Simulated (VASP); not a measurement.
Given:

```yaml
crystal:
  lattice:
    - [3.94370, 0.00000, 0.00000]
    - [0.00000, 3.94370, 0.00000]
    - [0.00000, 0.00000, 3.94370]
  atoms:
    - { symbol: Na, position: [0.00000, 0.00000, 0.00000] }
    - { symbol: Nb, position: [0.50000, 0.50000, 0.50000] }
    - { symbol: O, position: [0.50000, 0.50000, 0.00000] }
    - { symbol: O, position: [0.00000, 0.50000, 0.50000] }
    - { symbol: O, position: [0.50000, 0.00000, 0.50000] }
```

These are PBEsol GGA, VASP's PBE PAW potentials (set 64) (plane waves; VASP 6.6.1) values and carry that method's errors. Numerical set-up: 520 eV cut-off, Gaussian smearing of 0.050 eV, potentials Na_pv Nb_sv O.

**Question.** Estimate the band gap (along the path) with the smallest direct gap where there is one.

**Answer.** 
```
Property                               Result
------------------------------------  -------
band gap (along the path)             1.62 eV
smallest direct gap (along the path)  2.39 eV
```

Only differences to runs with the same potentials and settings are physical.

The structure comes from a computed database's NaNbO3 entry (Pm-3m); how it stands against other phases isn't given here. It was relaxed first.
